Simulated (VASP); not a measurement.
# B2F (P1) in VASP: single point with BLYP

Aim: the single point of B2F with BLYP.

All numbers are computed with VASP 6.6.1; they aren't measurements. Logs are shortened: lines on timing, memory, paths and dates and some standing lists are left out, and cuts for length are marked.

**1. The structure**

The typed cell holds 3 atoms: a = 2.858 Å, b = 2.843 Å, c = 3.538 Å, α = 90.15°, β = 90.55°, γ = 59.51°.

The cell was built by a generator and needn't be a form met in nature.

**2. Single point, BLYP**

INCAR

```
PREC = Accurate
ENCUT = 520
EDIFF = 1E-6
ISMEAR = 1
SIGMA = 0.0286
LREAL = F
LASPH = T
NELM = 100
ALGO = Normal
ISIF = 2
LWAVE = F
LCHARG = F
GGA = B5
ALDAX = 1.0
AGGAX = 1.0
AGGAC = 1.0
ALDAC = 0.0
NBANDS = 14
```

KPOINTS

```
Automatic mesh
0
Gamma
  7 7 5
  0.5 0 0.5
```

POSCAR

```
B2F
1.0
    1.4218310000      2.4786820000     -0.0137380000
   -1.4071280000      2.4701940000     -0.0037080000
   -0.0125980000     -0.0126500000      3.5383670000
B F
2 1
Direct
    0.3187310000      0.3335960000      0.4923370000
    0.6481100000      0.6970360000      0.4728190000
    0.0576900000      0.9863560000      0.0028570000
```

Potentials or basis: VASP PAW PBE potentials, release 64 (B, F).

Launch:

```sh
$ cat potpaw_PBE.64/B/POTCAR potpaw_PBE.64/F/POTCAR > POTCAR
$ mpirun -np 1 vasp_std > vasp.out
```

OUTCAR:

```text
PREC = Accurate
   ENCUT = 520
   EDIFF = 1E-6
   ISMEAR = 1
   LREAL = F
   LASPH = T
   NELM = 100
   ISIF = 2
   GGA = B5

 ion  position               nearest neighbor table
   1  0.319  0.334  0.492-   2 1.56   2 1.65   2 1.72
   2  0.648  0.697  0.473-   1 1.56   1 1.65   1 1.72
   3  0.058  0.986  0.003-

  LATTYP: Found a triclinic cell.
 ALAT       =     2.8575612998
 B/A-ratio  =     0.9900013393
 C/A-ratio  =     1.2382628640
 COS(alpha) =     0.0071164326
 COS(beta)  =     0.0096800930
 COS(gamma) =     0.5001822081

  Lattice vectors:

 A1 = (   1.4218310000,   2.4786820000,  -0.0137380000)
 A2 = (   2.8289590000,   0.0084880000,  -0.0100300000)
 A3 = (   0.0125980000,   0.0126500000,  -3.5383670000)

Analysis of symmetry for initial positions (statically):
=====================================================================
 Subroutine PRICEL returns:
 Original cell was already a primitive cell.

 Routine SETGRP: Setting up the symmetry group for a
 triclinic supercell.

 Subroutine GETGRP returns: Found  1 space group operations
 (whereof  1 operations were pure point group operations)
 out of a pool of  2 trial point group operations.

The static configuration has the point symmetry C_1 .

Analysis of symmetry for dynamics (positions and initial velocities):
=====================================================================
 Subroutine PRICEL returns:
 Original cell was already a primitive cell.

 Routine SETGRP: Setting up the symmetry group for a
 triclinic supercell.

 Subroutine GETGRP returns: Found  1 space group operations
 (whereof  1 operations were pure point group operations)
 out of a pool of  2 trial point group operations.

The dynamic configuration has the point symmetry C_1 .

 Subroutine INISYM returns: Found  1 space group operations
 (whereof  1 operations are pure point group operations),
 and found     1 'primitive' translations

----------------------------------------------------------------------------------------

                                     Primitive cell

  volume of cell :      24.7680

  direct lattice vectors                    reciprocal lattice vectors
     1.421831000  2.478682000 -0.013738000     0.352890768  0.201024617  0.001975114
    -1.407128000  2.470194000 -0.003708000    -0.354098243  0.203116219 -0.000534571
[... 99 lines left out ...]
   NUPDOWN=      -1.0000    fix difference up-down
   EMIN   =  10.00;   EMAX   =-10.00  energy-range for DOS
   EFERMI =   0.00;   METHOD = LEGACY
   ISMEAR =     1;   SIGMA  =   0.03  broadening in eV -4-tet -1-fermi 0-gaus
   EFERMI_NEDOS =   21; number of points for ismear=-14 and -15
   IALGO  =     38    algorithm
   IMIX   =      4    mixing-type and parameters
     AMIX     =   0.40;   BMIX     =  1.00
     AMIX_MAG =   1.60;   BMIX_MAG =  1.00
  volume/ion in A,a.u.               =       8.26        55.71
  Fermi-wavevector in a.u.,A,eV,Ry     =   1.320562  2.495501 23.726988  1.743884
  Thomas-Fermi vector in A             =   2.450379
   LORBIT       =      0    0 simple, 1 ext, 2 COOP (PROOUT), +10 PAW based schemes
   GGA     = B5    functional components
   LHFCALC =     F    Hartree Fock is set to
   AEXX    =    0.0000 exact exchange contribution
   IVDW    =     0    specifies the selected vdW correction
   LEPSILON=     F    determine dielectric tensor
   LRPA    =     F    only Hartree local field effects (RPA)
 non-spin polarized calculation
 Methfessel and Paxton  Order N= 1 SIGMA  =   0.03
  energy-cutoff  :      520.00
  volume of cell :       24.77
 maximum number of plane-waves:       682
 NGX is ok and might be reduce to    24
   NGX = 11   NGY = 11   NGZ = 13

 number of electron      13.0000002 magnetization

 Free energy of the ion-electron system (eV)
  ---------------------------------------------------
  ext. energy  EPLUGINS =         0.00000000
  ---------------------------------------------------
  free energy    TOTEN  =       -12.84717952 eV

  energy without entropy =      -12.84684495  energy(sigma->0) =      -12.84706799

 E-fermi :   3.0543     XC(G=0): -10.5218

 val. band max:        3.0519101228   @ k =   0.2143   0.2857   0.3000
 cond. band min:       3.0585907841   @ k =  -0.2143  -0.2857   0.3000
 fundamental gap:      0.0066806614
 Fermi energy:         3.0542557875

 k-point     1 :       0.0714    0.0000    0.1000
  band No.  band energies     occupation
      1     -19.2826      2.00000
      2      -6.6596      2.00000
      3      -2.0223      2.00000
      4       0.3306      2.00000
      5       0.4492      2.00000
      6       3.9990      0.00000
      7       5.2692      0.00000
      8       5.6982      0.00000
      9      12.6412      0.00000
     10      14.3152      0.00000
     11      15.2038      0.00000
     12      16.5601      0.00000
     13      17.8454      0.00000
     14      25.7904      0.00000
[... 377 lines left out ...]
      1     -18.8224      2.00000
      2      -5.2192      2.00000
      3      -2.1958      2.00000
      4      -0.7306      2.00000
      5      -0.1098      2.00000
      6       1.0787      2.00000
      7       2.8358      2.00000
      8       5.7836      0.00000
      9      11.2007      0.00000
     10      13.1416      0.00000
     11      18.3767      0.00000
     12      20.5106      0.00000
     13      21.8165      0.00000
     14      23.6849      0.00000

 [... further k-points ...]

------------------------ aborting loop because EDIFF is reached ----------------------------------------

  FORCE on cell =-STRESS in cart. coord.  units (eV):
  Direction    XX          YY          ZZ          XY          YZ          ZX
  --------------------------------------------------------------------------------------
  -------------------------------------------------------------------------------------
  Total        6.5014388      2.4545087      4.6359815     -1.8638640     -0.0914650     -0.3456622
  in kB      420.5607589    158.7756340    299.8892945   -120.5683999     -5.9166298    -22.3599670
  external PRESSURE =     293.0752291 kB  Pullay stress =       0.0000000 kB

 VOLUME and BASIS-vectors are now :
 -----------------------------------------------------------------------------
  energy-cutoff  :      520.00
  volume of cell :       24.77
      direct lattice vectors                 reciprocal lattice vectors
     1.421831000  2.478682000 -0.013738000     0.352890768  0.201024617  0.001975114
    -1.407128000  2.470194000 -0.003708000    -0.354098243  0.203116219 -0.000534571
    -0.012598000 -0.012650000  3.538367000     0.000999053  0.000993348  0.282623355

 POSITION                                       TOTAL-FORCE (eV/Angst)
 -----------------------------------------------------------------------------------
     -0.02243      1.60785      1.73645        -1.188741      0.483764      0.237794
     -0.06527      3.32229      1.66152         0.862553     -0.728797      0.069857
     -1.30594      2.57945      0.00566         0.326188      0.245033     -0.307651
 -----------------------------------------------------------------------------------
    total drift:                               -0.000183      0.000032     -0.000501

  FREE ENERGIE OF THE ION-ELECTRON SYSTEM (eV)
  ---------------------------------------------------
  free  energy   TOTEN  =       -12.8471795170 eV

  energy  without entropy=      -12.8468449483  energy(sigma->0) =      -12.84706799
```

OSZICAR:

```text
N       E                     dE             d eps       ncg     rms          rms(c)
DAV:   1     0.277889941894E+02    0.27789E+02   -0.59747E+03  3452   0.805E+02
DAV:   2    -0.126886970801E+02   -0.40478E+02   -0.38232E+02  4368   0.174E+02
DAV:   3    -0.135899293639E+02   -0.90123E+00   -0.89258E+00  4368   0.220E+01
DAV:   4    -0.135914397762E+02   -0.15104E-02   -0.15103E-02  4002   0.114E+00
DAV:   5    -0.135914433774E+02   -0.36012E-05   -0.36011E-05  4434   0.523E-02    0.607E+00
DAV:   6    -0.130310118312E+02    0.56043E+00   -0.70124E-01  4236   0.609E+00    0.331E+00
DAV:   7    -0.128898227923E+02    0.14119E+00   -0.94086E-01  4272   0.594E+00    0.185E+00
DAV:   8    -0.128485953346E+02    0.41227E-01   -0.21655E-01  4440   0.340E+00    0.500E-01
DAV:   9    -0.128491361947E+02   -0.54086E-03   -0.45092E-02  4110   0.145E+00    0.362E-01
DAV:  10    -0.128474774788E+02    0.16587E-02   -0.21897E-02  4116   0.948E-01    0.101E-01
DAV:  11    -0.128471776664E+02    0.29981E-03   -0.21709E-03  4140   0.319E-01    0.245E-02
DAV:  12    -0.128471796648E+02   -0.19984E-05   -0.89691E-05  3948   0.738E-02    0.141E-02
DAV:  13    -0.128471795162E+02    0.14863E-06   -0.11414E-05  3984   0.243E-02    0.267E-03
DAV:  14    -0.128471795170E+02   -0.88323E-09   -0.12361E-06  2364   0.791E-03
   1 F= -.12847180E+02 E0= -.12847068E+02  d E =-.334569E-03
```

Run time: 26 s. Hardware: 1 thread of Intel Xeon Platinum 8375C at 2.90GHz (Ice Lake), shared host; peak memory 0.16 GiB.

Results:

```
Free energy            : -12.8472 eV
Pressure               : 29.3 GPa
Largest force          : 1.305 eV/Å
Band gap on the k mesh : none (metal or under the smearing width)
```

Forces in eV/Å, atoms in the order of the input:
```
B   -1.189  0.484  0.238
B    0.863 -0.729  0.070
F    0.326  0.245 -0.308
```

Levels at points of the mesh, in eV from the Fermi level:
```tsv
k point	band 3	band 4	band 5	band 6	band 7	band 8	band 9	band 10	band 11	band 12
(0.50, 0.00, 0.50)	-6.34	-5.36	-2.94	-1.03	-0.82	4.38	5.40	10.63	19.62	19.82
```

Caveat: the k mesh is coarse (spacing up to 0.37 Å⁻¹), so the values aren't converged; the pressure on the cell as given is tens of GPa; the PAW data sets were made with another functional, which shifts forces and pressure a little; an odd number of electrons without spin polarisation forces a metal; a magnetic or distorted state may lie lower.
